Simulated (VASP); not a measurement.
All values below come from PBE GGA, VASP's PBE PAW potentials (set 64) (plane waves; VASP 6.6.1).

A VASP calculation is set up with these files.

### KPOINTS
```
Automatic mesh
0
Gamma
6 6 6
0 0 0
```

### POSCAR
```
K2S
1.0
  0.0000000000   3.2389846319   3.2389846319
  3.2389846319   0.0000000000   3.2389846319
  3.2389846319   3.2389846319   0.0000000000
K S
2 1
Cart
  1.6194923160   1.6194923160   1.6194923160
  4.8584769479   4.8584769479   4.8584769479
  0.0000000000   0.0000000000   0.0000000000
```

INCAR:
```
LWAVE = .FALSE.
EDIFFG = -0.02   ! ionic stop
IBRION = 2
GGA = PE   ! PBE
EDIFF = 1E-6
NSW = 40   ! most ionic steps
SYSTEM = K2S
LREAL = .FALSE.
ALGO = Normal   ! blocked Davidson
SIGMA = 0.05
PSTRESS = 200   ! kbar
ISMEAR = 0   ! Gaussian
NELM = 100
ISIF = 3
ENCUT = 500
LCHARG = .FALSE.
LASPH = .TRUE.
PREC = Accurate
```

POTCAR, in this order: K_sv S (PBE.64 set). Program: vasp_std.

**Question.** What will the output report for the number of irreducible k-points (NKPTS), largest plane-wave count, number of space-group operations, FFT grid (NGX, NGY, NGZ)?

**Answer.** 
```json
{
 "number of irreducible k-points (NKPTS)": "16",
 "largest_plane_wave_count": "1759",
 "number_of_space_group_operations": "48",
 "FFT grid (NGX, NGY, NGZ)": "36 × 36 × 36"
}
```

The compound is K2S in the antifluorite structure. This run relaxes it under an external pressure of 20 GPa. Symmetry was kept, so distortions that lower it aren't found.
